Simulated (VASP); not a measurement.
# VASP 6.6.1 run: LaN

INCAR

```
ISIF = 3
IBRION = 2
LASPH = .TRUE.
NBANDS = 15
NSW = 40
EDIFF = 1E-7
EDIFFG = -5E-3
LMAXMIX = 6
LWAVE = .FALSE.
PREC = Accurate
ENCUT = 600
ISMEAR = -1
SIGMA = 0.02
LREAL = .FALSE.
NELM = 85
GGA = PE
LCHARG = .FALSE.
```

KPOINTS

```
KPOINTS created by Atomic Simulation Environment
0
Gamma
6 6 6
0 0 0
```

POSCAR

```
La N
 1.0000000000000000
     0.0000000000000000    3.0084567827000002    3.0084567827000002
     3.0084567827000002    0.0000000000000000    3.0084567827000002
     3.0084567827000002    3.0084567827000002    0.0000000000000000
 La  N
   1   1
Cartesian
  0.0000000000000000  0.0000000000000000  0.0000000000000000
  1.5042283913500001  1.5042283913500001  1.5042283913500001
```

The recommended PBE PAW datasets give the neutral cell 16 valence electrons.

Command

```
mpirun -np 1 vasp_std
```

OSZICAR

```
N       E                     dE             d eps       ncg     rms          rms(c)
DAV:   1     0.148532111212E+03    0.14853E+03   -0.63688E+03   488   0.155E+03
DAV:   2     0.406471492360E+01   -0.14447E+03   -0.12932E+03   637   0.213E+02
DAV:   3    -0.179826665776E+02   -0.22047E+02   -0.21156E+02   726   0.119E+02
DAV:   4    -0.188136633408E+02   -0.83100E+00   -0.82559E+00   774   0.206E+01
DAV:   5    -0.188757253332E+02   -0.62062E-01   -0.62048E-01   738   0.500E+00    0.102E+01
DAV:   6    -0.158938008515E+02    0.29819E+01   -0.39957E+01   832   0.309E+01    0.677E+00
DAV:   7    -0.153280412063E+02    0.56576E+00   -0.51641E+00   952   0.166E+01    0.230E+00
DAV:   8    -0.152930629286E+02    0.34978E-01   -0.20537E-01   809   0.392E+00    0.517E-01
DAV:   9    -0.152955578583E+02   -0.24949E-02   -0.15348E-02   930   0.998E-01    0.323E-01
DAV:  10    -0.152971305044E+02   -0.15726E-02   -0.22770E-03   803   0.492E-01    0.413E-02
...
       N       E                     dE             d eps       ncg     rms          rms(c)
DAV:   1    -0.157686260720E+02   -0.33474E-03   -0.89009E-03   655   0.924E-01    0.974E-02
DAV:   2    -0.157683936441E+02    0.23243E-03   -0.74664E-04   847   0.323E-01    0.394E-02
DAV:   3    -0.157683334937E+02    0.60150E-04   -0.18272E-04   817   0.168E-01    0.609E-03
DAV:   4    -0.157683353371E+02   -0.18435E-05   -0.18552E-05   783   0.251E-02    0.550E-03
DAV:   5    -0.157683356628E+02   -0.32566E-06   -0.39717E-07   740   0.557E-03    0.462E-03
DAV:   6    -0.157683373772E+02   -0.17145E-05   -0.65080E-07   887   0.111E-02    0.158E-03
DAV:   7    -0.157683377771E+02   -0.39985E-06   -0.43107E-08   555   0.408E-03    0.460E-04
DAV:   8    -0.157683378409E+02   -0.63761E-07   -0.35954E-08   261   0.190E-03
   6 F= -.15768338E+02 E0= -.15768338E+02  d E =-.147589E-03
```

Standard output (part)

```
POSCAR found type information on POSCAR LaN
 POSCAR found :  2 types and       2 ions
 LDA part: xc-table for (Slater+PW92), standard interpolation
 POSCAR, INCAR and KPOINTS ok, starting setup
 WAVECAR not read
 entering main loop
 curvature:   0.00 expect dE= 0.000E+00 dE for cont linesearch  0.000E+00
 search vector abs. value=  0.127E+01
 bond charge predicted
 trial-energy change:   -0.322665  1 .order   -0.205740   -1.265438    0.853959
 bond charge predicted
 curvature:  -0.29 expect dE=-0.116E-04 dE for cont linesearch -0.116E-04
 ZBRENT: interpolating
 opt :   0.6836  next Energy=   -15.768345 (dE=-0.471E+00)
 bond charge predicted
 curvature:  -0.24 expect dE=-0.116E-03 dE for cont linesearch -0.116E-03
 ZBRENT: accuracy reached
 search vector abs. value=  0.480E-03
 bond charge predicted
 bond charge predicted
 curvature:  -0.28 expect dE=-0.509E-06 dE for cont linesearch -0.509E-06
 search vector abs. value=  0.179E-05
 reached required accuracy - stopping structural energy minimisation
```

From OUTCAR

```
k-points           NKPTS =     16   k-points in BZ     NKDIM =     16   number of bands    NBANDS=     15

   NELECT =      16.0000    total number of electrons

   dimension x,y,z NGX =    36 NGY =   36 NGZ =   36
   dimension x,y,z NGXF=    72 NGYF=   72 NGZF=   72

  energy-cutoff  :      600.00
  volume of cell :       44.11
      direct lattice vectors                 reciprocal lattice vectors
     0.000000000  2.804332219  2.804332219    -0.178295566  0.178295566  0.178295566
     2.804332219 -0.000000000  2.804332219     0.178295566 -0.178295566  0.178295566
     2.804332219  2.804332219 -0.000000000     0.178295566  0.178295566 -0.178295566

 k-points in reciprocal lattice and weights: KPOINTS created by Atomic Simulation Env
   0.00000000  0.00000000  0.00000000       0.005
   0.16666667  0.00000000  0.00000000       0.037
   0.33333333  0.00000000  0.00000000       0.037
   0.50000000  0.00000000  0.00000000       0.019
   0.16666667  0.16666667  0.00000000       0.028
   0.33333333  0.16666667  0.00000000       0.111
   0.50000000  0.16666667  0.00000000       0.111
  -0.33333333  0.16666667  0.00000000       0.111
   ...

 E-fermi :   6.4992

 k-point     1 :       0.0000    0.0000    0.0000
  band No.  band energies     occupation
      1     -24.8314      2.00000
      2      -8.2060      2.00000
      3      -8.2060      2.00000
      4      -8.2060      2.00000
      5      -5.5248      2.00000
      6       4.1200      2.00000
      7       4.1200      2.00000
      8       4.1200      2.00000
      9       7.2453      0.00000
     10       9.8892      0.00000
     11       9.8892      0.00000
     12       9.8892      0.00000
     13      10.4743      0.00000
     14      10.4743      0.00000
     15      10.4743      0.00000

 k-point     2 :       0.1667    0.0000    0.0000
  band No.  band energies     occupation
      1     -24.7973      2.00000
      2      -8.7812      2.00000
      3      -8.2495      2.00000
      4      -8.2495      2.00000
      5      -5.0672      2.00000
      6       4.1236      2.00000
      7       4.2908      2.00000
      8       4.2908      2.00000
      9       8.0048      0.00000
     10       9.7931      0.00000
     11       9.7931      0.00000
     12       9.8288      0.00000
     13      10.3778      0.00000
     14      10.3778      0.00000
     15      10.4781      0.00000

 k-point     3 :       0.3333    0.0000    0.0000
  band No.  band energies     occupation
      1     -24.7276      2.00000
      2      -9.6020      2.00000
      3      -8.3341      2.00000
      4      -8.3341      2.00000
      5      -4.5510      2.00000
      6       4.5826      2.00000
      7       4.5826      2.00000
      8       4.7555      2.00000
      9       8.6603      0.00000
     10       9.7427      0.00000
     11       9.7427      0.00000
     12       9.8529      0.00000
     13      10.3327      0.00000
     14      10.3327      0.00000
     15      10.4857      0.00000

 ...

  Total       -0.0049776     -0.0049776     -0.0049776      0.0000000      0.0000000      0.0000000
  in kB       -0.1808066     -0.1808066     -0.1808066      0.0000000      0.0000000      0.0000000
  external PRESSURE =      -0.1808066 kB  Pullay stress =       0.0000000 kB

 POSITION                                       TOTAL-FORCE (eV/Angst)
 -----------------------------------------------------------------------------------
      0.00000      0.00000      0.00000        -0.000000      0.000000     -0.000000
      1.40217      1.40217      1.40217         0.000000     -0.000000      0.000000
 -----------------------------------------------------------------------------------
    total drift:                                0.000000      0.000000      0.000000

  FREE ENERGIE OF THE ION-ELECTRON SYSTEM (eV)
  ---------------------------------------------------
  free  energy   TOTEN  =       -15.7683378409 eV

  energy  without entropy=      -15.7683378409  energy(sigma->0) =      -15.76833784
```

| ionic step | ΔE (meV/atom) | volume (Å³) | largest force (eV/Å) | pressure (GPa) | electronic steps |
| --- | --- | --- | --- | --- | --- |
| 1 | 0.0 | 54.46 | 0.000 | -12.30 | 15 |
| 2 | -161.3 | 39.58 | 0.000 | 11.42 | 13 |
| 3 | -235.6 | 44.14 | 0.000 | -0.09 | 12 |
| 4 | -235.5 | 43.95 | 0.000 | 0.30 | 8 |
| 5 | -235.5 | 44.19 | 0.000 | -0.19 | 9 |
| 6 | -235.6 | 44.11 | 0.000 | -0.02 | 8 |

It converged. Results: relaxed cell vector lengths 3.966, 3.966, 3.966 Å; relaxed cell volume 44.11 Å³.

 The volume moved far on the plane waves of the start cell, so a restart from CONTCAR is due.

On sound settings the PBE relaxation ends at 44.11 Å³.

The run took about 2.7 min on one core of a shared host (Intel Xeon Platinum 8488C) and held 0.24 GiB at most.
